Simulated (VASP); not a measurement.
Level of theory: PBE GGA, VASP's PBE PAW potentials (set 64) (plane waves; VASP 6.6.1).

VASP ran on this input.

### INCAR
```
SYSTEM = Ga in layer 6 of a Ge(100) film
PREC = Normal
ENCUT = 450
EDIFF = 1E-6
NELM = 100
ALGO = Normal
LREAL = Auto
LASPH = .TRUE.
ISMEAR = 0
SIGMA = 0.05
GGA = PE
LMAXMIX = 4
LWAVE = .FALSE.
LCHARG = .FALSE.
NELMIN = 4
LDIPOL = .TRUE.
IDIPOL = 3
DIPOL = 0.5 0.5 0.5
SYMPREC = 1E-4
ISPIN = 2
NUPDOWN = 1
MAGMOM = 60*0.0167
LORBIT = 11
LVHAR = .TRUE.
```

**KPOINTS**
```
Automatic mesh
0
Gamma
3 3 1
0 0 0
```

### POSCAR
```
Ga in layer 6 of a Ge(100) film
1.0
  8.1458700000   0.0000000000   0.0000000000
  0.0000000000   8.1458700000   0.0000000000
  0.0000000000   0.0000000000  31.3220000000
Ge Ga H
43 1 16
Cart
  0.0077499090   0.0010392933   8.4966208050
  2.0355888995   0.0016865462   9.9165726224
  2.0359805782   2.0496537370  11.3411281787
  8.1227548647   2.0338429162  12.7625330080
  0.0141159464   8.1456532856  14.2052901480
  2.0409544920   2.0062911612  17.0997593378
  0.0167764551   2.0500165687  18.5593499449
  0.0003432963   8.1456749382  19.9933476308
  2.0362205498   8.1454509854  21.4359716492
  2.0366966564   2.0369553236  22.8454611825
  0.0189154302   4.0735921754   8.4383023795
  2.0362586415   4.0761655510   9.8812605316
  2.0358872632   6.0990191526  11.3411289711
  8.1232504659   6.1121451142  12.7628560756
  0.0018930358   4.0728988625  14.2159412380
  2.0370624458   4.0707793340  15.6948803935
  2.0366201308   6.1361886051  17.0966564113
  0.0149692385   6.0959036123  18.5585768553
  8.1345864916   4.0735473291  20.0207389014
  2.0456875113   4.0724585530  21.4377409193
  2.0367254610   6.1086177595  22.8450312317
  4.0628674590   0.0004791767   8.4971753736
  6.1077246960   0.0020439715   9.8860841697
  6.1080108645   2.0600787376  11.2874547587
  4.0947761571   2.0338820530  12.7633956659
  4.0589073207   8.1458351536  14.2056990348
  6.1097617980   8.1451599913  15.6266977023
  6.1131806132   2.0225813666  17.1174083263
  4.0633590150   2.0496450902  18.5595234687
  4.0729248959   8.1458067416  19.9935678746
  6.1102118614   0.0004296564  21.4321769294
  6.1106197349   2.0180709992  22.8664882769
  4.0535360708   4.0732875508   8.4381507748
  6.1091163641   4.0741868312   9.8184984821
  6.1089590853   6.0884853754  11.2864938562
  4.0959719814   6.1126080131  12.7620623041
  4.0713325673   4.0732617186  14.2156890457
  6.1093114007   4.0733786102  15.6767215548
  6.1092165086   6.1233378296  17.1194059840
  4.0584359485   6.0949326718  18.5596995767
  4.0976645938   4.0731347050  20.0206761541
  6.1175587104   4.0740234414  21.4866063246
  6.1114528244   6.1290205506  22.8686074921
  2.0360586563   8.1451269403  15.6424648588
  0.0133175167   1.2270690901   7.5469332171
  0.0129763953   6.9206448669   7.5472818654
  3.2612224006   2.0362913733  23.7976817963
  0.8098430213   2.0402238001  23.7949211535
  0.0407045450   5.3021532109   7.4918789261
  0.0413417199   2.8442675371   7.4917485107
  3.2614816665   6.1100805964  23.7974668240
  0.8099502853   6.1058087816  23.7946116577
  4.0567737422   1.2263235939   7.5470846778
  4.0567906497   6.9194843956   7.5484891813
  7.3338052522   2.0021733368  23.8207295199
  4.8829384859   2.0065000279  23.8152437535
  4.0318091612   5.3021046420   7.4924106953
  4.0316487780   2.8438380990   7.4924554294
  7.3342725204   6.1463489780  23.8233981136
  4.8837482123   6.1422778033  23.8177664556
```

POTCAR, in this order: Ge Ga H (PBE.64 set). Program: vasp_std. Read from the step before: WAVECAR.

The run wrote:

File OUTCAR:
```
 ion  position               nearest neighbor table
   1  0.001  0.000  0.271-  46 1.55  45 1.55  23 2.47   2 2.48
   2  0.250  0.000  0.317-  22 2.47   1 2.48   3 2.49  13 2.50
   3  0.250  0.252  0.362-   2 2.49  12 2.50   4 2.50  25 2.50
   4  0.997  0.250  0.407-   5 2.49  24 2.50   3 2.50  15 2.50
   5  0.002  1.000  0.454-  44 2.48  14 2.49   4 2.49  27 2.49
   6  0.251  0.246  0.546-  44 2.48  29 2.49   7 2.50  16 2.50
   7  0.002  0.252  0.593-   6 2.50  19 2.50   8 2.50  28 2.51
   8  0.000  1.000  0.638-  31 2.49   9 2.50   7 2.50  18 2.50
   9  0.250  1.000  0.684-  21 2.48  10 2.48   8 2.50  30 2.50
  10  0.250  0.250  0.729-  47 1.55  48 1.55  20 2.47   9 2.48
  11  0.002  0.500  0.269-  49 1.55  50 1.55  34 2.48  12 2.48
  12  0.250  0.500  0.315-  11 2.48  33 2.48  13 2.49   3 2.50
  13  0.250  0.749  0.362-  12 2.49   2 2.50  14 2.50  36 2.50
  14  0.997  0.750  0.407-   5 2.49  35 2.50  13 2.50  15 2.50
  15  0.000  0.500  0.454-  14 2.50   4 2.50  38 2.51  16 2.52
  16  0.250  0.500  0.501-  17 2.50   6 2.50  37 2.52  15 2.52
  17  0.250  0.753  0.546-  44 2.48  18 2.50  40 2.50  16 2.50
  18  0.002  0.748  0.593-  17 2.50  19 2.50   8 2.50  39 2.51
  19  0.999  0.500  0.639-  42 2.49  18 2.50   7 2.50  20 2.50
  20  0.251  0.500  0.684-  10 2.47  21 2.48  41 2.49  19 2.50
  21  0.250  0.750  0.729-  52 1.55  51 1.55  20 2.48   9 2.48
  22  0.499  0.000  0.271-  54 1.55  53 1.55  23 2.47   2 2.47
  23  0.750  0.000  0.316-  22 2.47   1 2.47  24 2.49  35 2.49
  24  0.750  0.253  0.360-  23 2.49  34 2.49  25 2.50   4 2.50
  25  0.503  0.250  0.407-  26 2.49  24 2.50   3 2.50  37 2.50
  26  0.498  1.000  0.454-  44 2.48  25 2.49  36 2.49  27 2.50
  27  0.750  1.000  0.499-   5 2.49  26 2.50  28 2.51  39 2.51
  28  0.750  0.248  0.546-   7 2.51  38 2.51  29 2.51  27 2.51
  29  0.499  0.252  0.593-   6 2.49  41 2.50  30 2.50  28 2.51
  30  0.500  1.000  0.638-  31 2.49   9 2.50  29 2.50  40 2.50
  31  0.750  0.000  0.684-  32 2.48  43 2.48   8 2.49  30 2.49
  32  0.750  0.248  0.730-  55 1.55  56 1.55  31 2.48  42 2.48
  33  0.498  0.500  0.269-  57 1.55  58 1.55  34 2.48  12 2.48
  34  0.750  0.500  0.313-  11 2.48  33 2.48  35 2.49  24 2.49
  35  0.750  0.747  0.360-  23 2.49  34 2.49  36 2.50  14 2.50
  36  0.503  0.750  0.407-  26 2.49  35 2.50  13 2.50  37 2.50
  37  0.500  0.500  0.454-  25 2.50  36 2.50  38 2.51  16 2.52
  38  0.750  0.500  0.501-  28 2.51  39 2.51  37 2.51  15 2.51
  39  0.750  0.752  0.547-  40 2.51  18 2.51  38 2.51  27 2.51
  40  0.498  0.748  0.593-  41 2.49  17 2.50  30 2.50  39 2.51
  41  0.503  0.500  0.639-  20 2.49  40 2.49  42 2.50  29 2.50
  42  0.751  0.500  0.686-  32 2.48  43 2.48  19 2.49  41 2.50
  43  0.750  0.752  0.730-  59 1.55  60 1.55  31 2.48  42 2.48
  44  0.250  1.000  0.499-  17 2.48   6 2.48   5 2.48  26 2.48
  45  0.002  0.151  0.241-   1 1.55
  46  0.002  0.850  0.241-   1 1.55
  47  0.400  0.250  0.760-  10 1.55
  48  0.099  0.250  0.760-  10 1.55
  49  0.005  0.651  0.239-  11 1.55
  50  0.005  0.349  0.239-  11 1.55
  51  0.400  0.750  0.760-  21 1.55
  52  0.099  0.750  0.760-  21 1.55
  53  0.498  0.151  0.241-  22 1.55
  54  0.498  0.849  0.241-  22 1.55
  55  0.900  0.246  0.761-  32 1.55
  56  0.599  0.246  0.760-  32 1.55
  57  0.495  0.651  0.239-  33 1.55
  58  0.495  0.349  0.239-  33 1.55
  59  0.900  0.755  0.761-  43 1.55
  60  0.600  0.754  0.760-  43 1.55
  LATTYP: Found a simple tetragonal cell.
 ALAT       =     8.1458700000
 C/A-ratio  =     3.8451387022
 Subroutine PRICEL returns:
 Original cell was already a primitive cell.
 Subroutine GETGRP returns: Found  1 space group operations
The static configuration has the point symmetry C_1 .
The dynamic configuration has the point symmetry C_1 .
The overall configuration has the point symmetry C_1 .
 Subroutine INISYM returns: Found  1 space group operations
 Subroutine IBZKPT returns following result:
 Found      5 irreducible k-points:

 Following reciprocal coordinates:
...
```

**OSZICAR**
```
       N       E                     dE             d eps       ncg     rms          rms(c)
DAV:   1    -0.244609263370E+03   -0.24461E+03   -0.15199E-04  3184   0.530E-02    0.992E-03
DAV:   2    -0.244609284506E+03   -0.21136E-04   -0.69176E-04  3472   0.113E-01    0.150E-02
DAV:   3    -0.244609224163E+03    0.60343E-04   -0.19896E-04  3024   0.627E-02    0.120E-03
DAV:   4    -0.244609224362E+03   -0.19905E-06   -0.32085E-06  2592   0.321E-03
   1 F= -.24460922E+03 E0= -.24460574E+03  d E =-.697212E-02  mag=     1.0000
```

File OUTCAR:
```
------------------------ aborting loop because EDIFF is reached ----------------------------------------
  FORCE on cell =-STRESS in cart. coord.  units (eV):
  Direction    XX          YY          ZZ          XY          YZ          ZX
  --------------------------------------------------------------------------------------
  Total        8.9403890      9.2591927      0.3473982      0.0011613      0.0196876     -0.0546077
  in kB        6.8919571      7.1377161      0.2678020      0.0008952      0.0151767     -0.0420960
  external PRESSURE =       4.7658250 kB  Pullay stress =       0.0000000 kB
  volume of cell :     2078.38
      direct lattice vectors                 reciprocal lattice vectors
     8.145870000  0.000000000  0.000000000     0.122761596  0.000000000  0.000000000
     0.000000000  8.145870000  0.000000000     0.000000000  0.122761596  0.000000000
     0.000000000  0.000000000 31.322000000     0.000000000  0.000000000  0.031926441
 POSITION                                       TOTAL-FORCE (eV/Angst)
 -----------------------------------------------------------------------------------
      0.00775      0.00104      8.49662        -0.007008     -0.000316      0.007164
      2.03559      0.00169      9.91657         0.004725     -0.003890      0.012385
      2.03598      2.04965     11.34113         0.008657      0.003893     -0.005314
      8.12275      2.03384     12.76253         0.001413      0.002526     -0.004268
      0.01412      8.14565     14.20529        -0.009519      0.007551      0.008570
      2.04095      2.00629     17.09976         0.003441      0.001347     -0.005616
      0.01678      2.05002     18.55935         0.002268      0.002830     -0.001519
      0.00034      8.14567     19.99335        -0.004642      0.006126     -0.004843
      2.03622      8.14545     21.43597        -0.000175      0.002446     -0.012584
      2.03670      2.03696     22.84546        -0.013476     -0.007411     -0.006591
      0.01892      4.07359      8.43830        -0.004767     -0.001528     -0.006093
      2.03626      4.07617      9.88126        -0.001683     -0.001234     -0.005295
      2.03589      6.09902     11.34113         0.011589      0.018059      0.007448
      8.12325      6.11215     12.76286        -0.004199     -0.003743     -0.003365
      0.00189      4.07290     14.21594         0.000311     -0.000375      0.002118
      2.03706      4.07078     15.69488        -0.003638     -0.001938      0.002598
      2.03662      6.13619     17.09666        -0.003639      0.004348     -0.002821
      0.01497      6.09590     18.55858         0.003542     -0.001751      0.003577
      8.13459      4.07355     20.02074         0.004641     -0.003587      0.000248
      2.04569      4.07246     21.43774         0.005999     -0.000714      0.001218
      2.03673      6.10862     22.84503        -0.023437     -0.001686      0.004457
      4.06287      0.00048      8.49718         0.000417      0.000060      0.003914
      6.10772      0.00204      9.88608         0.000819      0.001795      0.004126
      6.10801      2.06008     11.28745        -0.000532      0.007222      0.004463
      4.09478      2.03388     12.76340         0.004789     -0.000269     -0.001766
      4.05891      8.14584     14.20570         0.001874     -0.001694     -0.001992
      6.10976      8.14516     15.62670        -0.006868      0.001577     -0.006155
      6.11318      2.02258     17.11741         0.001129     -0.003031     -0.003440
      4.06336      2.04965     18.55952         0.009169     -0.005150      0.001358
      4.07292      8.14581     19.99357        -0.005947     -0.005408      0.010177
      6.11021      0.00043     21.43218        -0.001443     -0.004247     -0.002516
      6.11062      2.01807     22.86649         0.000396     -0.001170      0.005941
      4.05354      4.07329      8.43815         0.009740     -0.002436     -0.006449
      6.10912      4.07419      9.81850         0.010527     -0.009876      0.004208
      6.10896      6.08849     11.28649         0.005579     -0.007910      0.010045
      4.09597      6.11261     12.76206         0.000502      0.001088      0.002822
      4.07133      4.07326     14.21569        -0.005873     -0.002449     -0.001983
      6.10931      4.07338     15.67672         0.002358      0.003766     -0.003993
      6.10922      6.12334     17.11941        -0.001859     -0.007670      0.004701
      4.05844      6.09493     18.55970        -0.000906      0.014998     -0.006228
      4.09766      4.07313     20.02068         0.007379     -0.007908      0.003258
      6.11756      4.07402     21.48661         0.003031     -0.006917      0.004090
      6.11145      6.12902     22.86861        -0.001580      0.011292      0.003903
      2.03606      8.14513     15.64246         0.003846     -0.001545     -0.002956
      0.01332      1.22707      7.54693        -0.000614      0.000251      0.003117
      0.01298      6.92064      7.54728        -0.000738     -0.001817      0.003992
      3.26122      2.03629     23.79768        -0.000032     -0.002088      0.002290
      0.80984      2.04022     23.79492         0.000321      0.002288     -0.003152
      0.04070      5.30215      7.49188        -0.001904      0.000302     -0.007851
      0.04134      2.84427      7.49175        -0.000661      0.008245     -0.000098
      3.26148      6.11008     23.79747        -0.003249      0.001150     -0.000811
      0.80995      6.10581     23.79461         0.000977     -0.003022     -0.003696
      4.05677      1.22632      7.54708        -0.000298     -0.001379      0.003712
      4.05679      6.91948      7.54849        -0.000109      0.000369      0.004156
      7.33381      2.00217     23.82073         0.001204     -0.005006      0.002390
      4.88294      2.00650     23.81524        -0.001577     -0.002762     -0.001182
      4.03181      5.30210      7.49241        -0.000126      0.001201     -0.011368
      4.03165      2.84384      7.49246        -0.001475      0.003816     -0.004732
      7.33427      6.14635     23.82340         0.001467      0.003034      0.000759
      4.88375      6.14228     23.81777        -0.000137      0.000349     -0.004531
 -----------------------------------------------------------------------------------
    total drift:                                0.054417      0.012279     -0.288030
  FREE ENERGIE OF THE ION-ELECTRON SYSTEM (eV)
  ---------------------------------------------------
  free  energy   TOTEN  =      -244.6092243619 eV

  energy  without entropy=     -244.6022522468  energy(sigma->0) =     -244.60573830

 total charge

# of ion       s       p       d       tot
------------------------------------------
    1        1.102   1.368   0.081   2.552
    2        1.121   1.238   0.053   2.412
    3        1.130   1.206   0.054   2.390
    4        1.133   1.201   0.054   2.389
    5        1.140   1.211   0.050   2.401
    6        1.141   1.209   0.050   2.399
    7        1.134   1.201   0.054   2.388
    8        1.130   1.208   0.054   2.391
    9        1.121   1.236   0.053   2.410
   10        1.102   1.366   0.081   2.549
   11        1.103   1.363   0.081   2.546
   12        1.122   1.233   0.053   2.408
   13        1.130   1.207   0.054   2.391
   14        1.133   1.202   0.054   2.389
   15        1.135   1.193   0.052   2.380
   16        1.137   1.189   0.053   2.380
   17        1.141   1.209   0.050   2.400
   18        1.134   1.201   0.054   2.388
   19        1.130   1.209   0.054   2.393
   20        1.122   1.236   0.053   2.411
   21        1.102   1.366   0.081   2.549
   22        1.102   1.369   0.081   2.552
   23        1.121   1.240   0.054   2.416
   24        1.130   1.210   0.055   2.395
...
```
(Selected blocks of OUTCAR.)

This is a static run with the total moment held at 1 μB: the electronic loop converged and the atoms were not moved. Forces of up to 0.024 eV/Å remain, so the geometry is not fully relaxed.

The cell is a thin slab with vacuum, built from Ge (diamond).
